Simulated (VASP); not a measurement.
Calculation: optB88-vdW, VASP's PBE PAW potentials (set 64) (plane waves; VASP).

The input files of a VASP run:

File POSCAR:
```
TlBr
1
    4.0682551615     0.0000000000     0.0000000000
    0.0000000000     4.0682551615     0.0000000000
    0.0000000000     0.0000000000     4.0682551615
Tl Br
1 1
Direct
  0.0000000000   0.0000000000   0.0000000000
  0.5000000000   0.5000000000   0.5000000000
```

File KPOINTS:
```
Automatic mesh
0
Gamma
7 7 7
0 0 0
```

INCAR:
```
ENCUT = 520   ! plane-wave cut-off (eV)
LWAVE = .FALSE.
AGGAC = 0.0
ALGO = Normal   ! blocked Davidson
LUSE_VDW = .TRUE.
PARAM1 = 0.1833333333
SIGMA = 0.05   ! width (eV)
ISMEAR = 0   ! Gaussian
ISIF = 2
LMAXMIX = 4
LREAL = .FALSE.   ! projection in real space or not
GGA = BO
LASPH = .TRUE.
EDIFF = 1E-7
PREC = Accurate
PARAM2 = 0.22
SYSTEM = TlBr
LCHARG = .FALSE.
NELM = 100
```

POTCAR, in this order: Tl_d Br (PBE.64 set). Program: vasp_std.

What VASP printed:

### OSZICAR
```
       N       E                     dE             d eps       ncg     rms          rms(c)
DAV:   1     0.105170375803E+03    0.10517E+03   -0.97853E+03   568   0.123E+03
DAV:   2     0.325311102468E+01   -0.10192E+03   -0.99778E+02   698   0.244E+02
DAV:   3    -0.113905139503E+01   -0.43922E+01   -0.43824E+01   602   0.457E+01
DAV:   4    -0.116668484920E+01   -0.27633E-01   -0.27632E-01   680   0.440E+00
DAV:   5    -0.116695524989E+01   -0.27040E-03   -0.27040E-03   656   0.423E-01    0.246E+00
DAV:   6    -0.863503860021E+00    0.30345E+00   -0.56203E-01   650   0.400E+00    0.137E+00
DAV:   7    -0.835571393408E+00    0.27932E-01   -0.17215E-01   578   0.199E+00    0.798E-01
DAV:   8    -0.836842820503E+00   -0.12714E-02   -0.22235E-02   596   0.108E+00    0.129E-01
DAV:   9    -0.836525441267E+00    0.31738E-03   -0.21655E-03   662   0.263E-01    0.798E-02
DAV:  10    -0.836726118637E+00   -0.20068E-03   -0.57182E-04   584   0.150E-01    0.263E-02
DAV:  11    -0.836722705464E+00    0.34132E-05   -0.49381E-05   638   0.507E-02    0.677E-03
DAV:  12    -0.836724121124E+00   -0.14157E-05   -0.38490E-06   608   0.155E-02    0.248E-03
DAV:  13    -0.836724369419E+00   -0.24830E-06   -0.31455E-07   632   0.477E-03    0.630E-04
DAV:  14    -0.836724433187E+00   -0.63768E-07   -0.11880E-08   346   0.904E-04
   1 F= -.83672443E+00 E0= -.83672443E+00  d E =-.313050E-11
```

### OUTCAR
```
------------------------ aborting loop because EDIFF is reached ----------------------------------------
  FORCE on cell =-STRESS in cart. coord.  units (eV):
  Direction    XX          YY          ZZ          XY          YZ          ZX
  --------------------------------------------------------------------------------------
  Total       -0.5244416     -0.5244416     -0.5244416      0.0000000      0.0000000      0.0000000
  in kB      -12.4790964    -12.4790964    -12.4790964      0.0000000      0.0000000      0.0000000
  external PRESSURE =     -12.4790964 kB  Pullay stress =       0.0000000 kB
  volume of cell :       67.33
      direct lattice vectors                 reciprocal lattice vectors
     4.068255161  0.000000000  0.000000000     0.245805624  0.000000000  0.000000000
     0.000000000  4.068255161  0.000000000     0.000000000  0.245805624  0.000000000
     0.000000000  0.000000000  4.068255161     0.000000000  0.000000000  0.245805624
  FREE ENERGIE OF THE ION-ELECTRON SYSTEM (eV)
  ---------------------------------------------------
  free  energy   TOTEN  =        -0.8367244332 eV

  energy  without entropy=       -0.8367244332  energy(sigma->0) =       -0.83672443
```
(Selected blocks of OUTCAR.)

The compound is TlBr in the CsCl type structure. This cell is one point of a volume scan, at 1.06 of the reference volume.
